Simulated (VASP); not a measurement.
Level of theory: PBEsol GGA, VASP's PBE PAW potentials (set 64) (plane waves; VASP).

The input files of a VASP run:

INCAR:
```
SYSTEM = ZrAl3
PREC = Accurate; ENCUT = 400; LREAL = .False.
LASPH = .True.
EDIFF = 1E-7; NELM = 100; ALGO = Normal
LMAXMIX = 4
ISMEAR = -5
GGA = PS
ISIF = 2
LWAVE = .False.; LCHARG = .True.; LORBIT = 11
NEDOS = 601
LEFG = .True.
```

File KPOINTS:
```
Automatic mesh
0
Gamma
9 9 9
0 0 0
```

**POSCAR**
```
ZrAl3
4.070690
  1.0000000082   0.0000000000   0.0000000000
  0.0000000000   1.0000000082   0.0000000000
  0.0000000000   0.0000000000   1.0000000082
Zr Al
1 3
direct
  0.0000000000   0.0000000000   0.0000000000
  0.0000000000   0.5000000000   0.5000000000
  0.5000000000   0.0000000000   0.5000000000
  0.5000000000   0.5000000000   0.0000000000
```

POTCAR, in this order: Zr_sv Al (PBE.64 set). Program: vasp_std.

What VASP printed:

**OSZICAR**
```
       N       E                     dE             d eps       ncg     rms          rms(c)
DAV:   1     0.911333064073E+02    0.91133E+02   -0.81327E+03   980   0.106E+03
DAV:   2    -0.190908369699E+02   -0.11022E+03   -0.10851E+03  1238   0.261E+02
DAV:   3    -0.238341498494E+02   -0.47433E+01   -0.46868E+01  1704   0.464E+01
DAV:   4    -0.239310459826E+02   -0.96896E-01   -0.96402E-01  1182   0.664E+00
DAV:   5    -0.239335286212E+02   -0.24826E-02   -0.24544E-02  1568   0.891E-01    0.160E+01
DAV:   6    -0.233385437267E+02    0.59498E+00   -0.25444E+00  1184   0.101E+01    0.652E+00
DAV:   7    -0.232759231991E+02    0.62621E-01   -0.14181E-01  1250   0.248E+00    0.247E+00
DAV:   8    -0.232625406168E+02    0.13383E-01   -0.23668E-02  1262   0.104E+00    0.309E-01
DAV:   9    -0.232620329881E+02    0.50763E-03   -0.19085E-03  1280   0.365E-01    0.117E-01
DAV:  10    -0.232620154445E+02    0.17544E-04   -0.12006E-04  1336   0.957E-02    0.741E-02
DAV:  11    -0.232620091341E+02    0.63103E-05   -0.19839E-05  1276   0.309E-02    0.443E-02
DAV:  12    -0.232620063043E+02    0.28299E-05   -0.25510E-06  1312   0.110E-02    0.145E-03
DAV:  13    -0.232620058088E+02    0.49549E-06   -0.94589E-08   818   0.254E-03    0.769E-04
DAV:  14    -0.232620059361E+02   -0.12733E-06   -0.17299E-08   688   0.128E-03    0.789E-05
DAV:  15    -0.232620059332E+02    0.29881E-08   -0.36512E-09   652   0.454E-04
   1 F= -.23262006E+02 E0= -.23262006E+02  d E =0.000000E+00
```

### OUTCAR
```
------------------------ aborting loop because EDIFF is reached ----------------------------------------
  FORCE on cell =-STRESS in cart. coord.  units (eV):
  Direction    XX          YY          ZZ          XY          YZ          ZX
  --------------------------------------------------------------------------------------
  Total        0.0502955      0.0502955      0.0502955      0.0000000      0.0000000     -0.0000000
  in kB        1.1946364      1.1946364      1.1946364      0.0000000      0.0000000     -0.0000000
  external PRESSURE =       1.1946364 kB  Pullay stress =       0.0000000 kB
  volume of cell :       67.45
      direct lattice vectors                 reciprocal lattice vectors
     4.070690033  0.000000000  0.000000000     0.245658596  0.000000000  0.000000000
     0.000000000  4.070690033  0.000000000     0.000000000  0.245658596  0.000000000
     0.000000000  0.000000000  4.070690033     0.000000000  0.000000000  0.245658596
  FREE ENERGIE OF THE ION-ELECTRON SYSTEM (eV)
  ---------------------------------------------------
  free  energy   TOTEN  =       -23.2620059332 eV

  energy  without entropy=      -23.2620059332  energy(sigma->0) =      -23.26200593

 total charge

# of ion       s       p       d       tot
------------------------------------------
    1        2.160   5.960   1.884  10.004
    2        0.413   0.392   0.000   0.805
    3        0.413   0.392   0.000   0.805
    4        0.413   0.392   0.000   0.805
--------------------------------------------------
tot          3.398   7.137   1.884  12.419
```
(Selected blocks of OUTCAR.)

### OUTCAR
```
 val. band max:        9.2702211010   @ k =   0.4444   0.3333   0.1111

 cond. band min:       9.2419496429   @ k =   0.2222   0.2222   0.0000


 Fermi energy:         9.2944939187

 k-point     1 :       0.0000    0.0000    0.0000
  band No.  band energies     occupation
      1     -39.4331      2.00000
      2     -17.5882      2.00000
      3     -17.5882      2.00000
      4     -17.5882      2.00000
      5      -1.1528      2.00000
      6       5.5731      2.00000
      7       5.5731      2.00000
      8       7.2958      2.00000
      9       7.2958      2.00000
     10       7.2958      2.00000
     11       9.5539     -0.04756
     12       9.5539      0.00000
     13       9.5539      0.00000
     14      10.2900      0.00000

 k-point     2 :       0.1111    0.0000    0.0000
  band No.  band energies     occupation
      1     -39.4328      2.00000
      2     -17.5968      2.00000
      3     -17.5875      2.00000
      4     -17.5875      2.00000
      5      -1.0292      2.00000
      6       5.0873      2.00000
      7       5.6555      2.00000
      8       7.2070      2.00000
      9       7.2070      2.00000
     10       7.4556      2.00000
     11       9.5949     -0.19160
     12       9.5971      0.00000
     13       9.5971      0.00000
     14      10.7937      0.00000

 k-point     3 :       0.2222    0.0000    0.0000
  band No.  band energies     occupation
      1     -39.4320      2.00000
      2     -17.6184      2.00000
      3     -17.5858      2.00000
      4     -17.5858      2.00000
      5      -0.6651      2.00000
      6       4.0287      2.00000
      7       5.8890      2.00000
      8       6.9953      2.00000
      9       6.9953      2.00000
     10       7.9757      2.00000
     11       9.7037     -0.24309
     12       9.7376      0.00000
     13       9.7376      0.00000
     14      11.5117      0.00000

 k-point     4 :       0.3333    0.0000    0.0000
  band No.  band energies     occupation
...
```

For a metal the tetrahedron method with Blöchl corrections gives inexact stress and forces.

The structure comes from a computed database's ZrAl3 entry (Pm-3m); how it stands against other phases isn't given here. It was relaxed first. The electron count is odd and the run is not spin-polarised, which forces a metal.
